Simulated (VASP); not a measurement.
Output of a VASP run:

OSZICAR:
```
       N       E                     dE             d eps       ncg     rms          rms(c)
DAV:   1    -0.584592717285E+02   -0.58459E+02   -0.43538E-04  4220   0.563E-01    0.401E-02
DAV:   2    -0.584593873813E+02   -0.11565E-03   -0.17674E-03  4616   0.116E+00    0.529E-02
DAV:   3    -0.584589186231E+02    0.46876E-03   -0.48601E-04  3410   0.591E-01    0.275E-03
DAV:   4    -0.584589204816E+02   -0.18584E-05   -0.15122E-05  4014   0.215E-02    0.442E-03
DAV:   5    -0.584589206679E+02   -0.18634E-06   -0.18012E-06  2496   0.672E-03
   1 F= -.58458921E+02 E0= -.58456314E+02  d E =-.781965E-02
```

**OUTCAR**
```
------------------------ aborting loop because EDIFF is reached ----------------------------------------
  FORCE on cell =-STRESS in cart. coord.  units (eV):
  Direction    XX          YY          ZZ          XY          YZ          ZX
  --------------------------------------------------------------------------------------
  Total       -0.8594984      0.2290988      1.2602271      0.0000000      0.0000000     -0.0000000
  in kB       -1.2851924      0.3425673      1.8843947      0.0000000      0.0000000     -0.0000000
  external PRESSURE =       0.3139232 kB  Pullay stress =       0.0000000 kB
  volume of cell :     1071.49
      direct lattice vectors                 reciprocal lattice vectors
     6.655472706  0.000000000  0.000000000     0.150252288  0.000000000  0.000000000
     0.000000000  4.706129982  0.000000000     0.000000000  0.212488819  0.000000000
     0.000000000  0.000000000 34.209338943     0.000000000  0.000000000  0.029231784
 POSITION                                       TOTAL-FORCE (eV/Angst)
 -----------------------------------------------------------------------------------
      4.17512      2.35306     25.34736         0.000037     -0.000000      0.032202
      5.80809      0.00000     25.34736        -0.000037      0.000000      0.032202
      0.81217      0.00000     22.99142        -0.006130     -0.000000      0.024021
      2.51557      2.35306     22.99142         0.006130      0.000000      0.024021
      4.16184      2.35306     20.63062        -0.005912      0.000000     -0.016645
      5.82137      0.00000     20.63062         0.005912     -0.000000     -0.016645
      0.83165      0.00000     18.27897         0.006581     -0.000000     -0.004982
      2.49609      2.35306     18.27897        -0.006581      0.000000     -0.004982
      4.15938      2.35306     15.93037         0.006581     -0.000000      0.004982
      5.82383      0.00000     15.93037        -0.006581      0.000000      0.004982
      0.83411      0.00000     13.57872        -0.005912     -0.000000      0.016645
      2.49363      2.35306     13.57872         0.005912     -0.000000      0.016645
      4.13991      2.35306     11.21792        -0.006130     -0.000000     -0.024021
      5.84330      0.00000     11.21792         0.006130     -0.000000     -0.024021
      0.84738      0.00000      8.86198         0.000037     -0.000000     -0.032202
      2.48035      2.35306      8.86198        -0.000037     -0.000000     -0.032202
 -----------------------------------------------------------------------------------
    total drift:                                0.000000      0.000000      0.000000
  FREE ENERGIE OF THE ION-ELECTRON SYSTEM (eV)
  ---------------------------------------------------
  free  energy   TOTEN  =       -58.4589206679 eV

  energy  without entropy=      -58.4511010135  energy(sigma->0) =      -58.45631412

 total charge

# of ion       s       p       d       tot
------------------------------------------
    1        1.239   1.027   9.950  12.215
    2        1.239   1.027   9.950  12.215
    3        1.199   1.103   9.959  12.261
    4        1.199   1.103   9.959  12.261
    5        1.189   1.126   9.960  12.275
    6        1.189   1.126   9.960  12.275
    7        1.181   1.138   9.960  12.279
    8        1.181   1.138   9.960  12.279
    9        1.181   1.138   9.960  12.279
   10        1.181   1.138   9.960  12.279
   11        1.189   1.126   9.960  12.275
   12        1.189   1.126   9.960  12.275
   13        1.199   1.103   9.959  12.261
   14        1.199   1.103   9.959  12.261
   15        1.239   1.027   9.950  12.215
   16        1.239   1.027   9.950  12.215
--------------------------------------------------
tot         19.230  17.576 159.317 196.123
```
(Selected blocks of OUTCAR.)

File POSCAR:
```
Sn(110) slab
1
    6.6554727062     0.0000000000     0.0000000000
    0.0000000000     4.7061299819     0.0000000000
    0.0000000000     0.0000000000    34.2093389434
Sn
16
Direct
  0.6273214541   0.5000000000   0.7409484170
  0.8726785459   0.0000000000   0.7409484170
  0.1220305647   0.0000000000   0.6720802532
  0.3779694353   0.5000000000   0.6720802532
  0.6253265259   0.5000000000   0.6030697080
  0.8746734741   0.0000000000   0.6030697080
  0.1249566443   0.0000000000   0.5343269109
  0.3750433557   0.5000000000   0.5343269109
  0.6249566443   0.5000000000   0.4656730891
  0.8750433557   0.0000000000   0.4656730891
  0.1253265259   0.0000000000   0.3969302920
  0.3746734741   0.5000000000   0.3969302920
  0.6220305647   0.5000000000   0.3279197468
  0.8779694353   0.0000000000   0.3279197468
  0.1273214541   0.0000000000   0.2590515830
  0.3726785459   0.5000000000   0.2590515830
```

**Question.** Write an INCAR and KPOINTS that could have produced this output.

**Answer.** This is not unique; one that fits is the input of the run itself, PBE GGA, plane waves, VASP's PBE PAW potentials (set 64).

### INCAR
```
# general
SYSTEM  = Sn(110) slab
PREC    = Normal
ENCUT   = 400
LREAL   = .False.   # projection in real space or not
LASPH   = .True.   # aspherical one-centre terms

# electronic loop
EDIFF   = 1E-6   # SCF stop (eV)
NELM    = 100
NELMIN  = 4
ALGO    = Normal
LMAXMIX = 4

# smearing
ISMEAR  = 1
SIGMA   = 0.1   # width (eV)

# functional
GGA     = PE

# output
LWAVE   = .False.
LCHARG  = .False.
LORBIT  = 11   # lm-projected
LVHAR   = .True.

# other
LDIPOL  = .True.
IDIPOL  = 3
DIPOL   = 0.5 0.5 0.5
```

KPOINTS:
```
Automatic mesh
0
Gamma
4 6 1
0 0 0
```

POTCAR, in this order: Sn_d (PBE.64 set). Program: vasp_std. Read from the step before: WAVECAR.

The cell is a thin slab with vacuum, built from Sn (diamond, grey tin, stable below 13 °C): (110) face.
